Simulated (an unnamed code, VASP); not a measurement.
W2S2N in VASP and in the unnamed code

```
W N S
1.0
     2.99669    0.00000    0.00000
    -1.49834    2.59521    0.00000
     0.00000    0.00000   36.02581
W N S
2 1 2
Direct
  0.33333 0.66667 0.51097
  0.66667 0.33333 0.43279
  0.00000 0.00000 0.47188
  0.66667 0.33333 0.55688
  0.33333 0.66667 0.38689
```

The cell was built by a generator and needn't be a form met in nature.

Alike in both runs: functional PBE; dispersion D3(BJ); k mesh 15 × 15 × 1; occupations gaussian, width 0.1 eV; no spin polarisation.

The unnamed code relaxed the structure, and its values are those at the end. VASP's run is a single point on that final structure, the one shown.

|  | VASP | unnamed code |
| --- | --- | --- |
| version | VASP 6.6.1 | unnamed code |
| potentials or method | VASP PAW PBE potentials, release 64 (W_sv, N, S) | scalar-relativistic, plane waves, PAW |
| plane-wave cutoff (eV) | 520 | 420 |
| valence electrons in the cell | 45 | 45 |

```tsv
	VASP	unnamed code	unnamed code less VASP
gap on the k mesh at the Fermi level (eV)	none	none	-
rms of the force components (eV/Å)	0.027	0.000	-0.0265
```

A gap of «none» marks a metal or a gap that the smearing closes.

Spin-orbit coupling is left out, which matters for the levels of W.
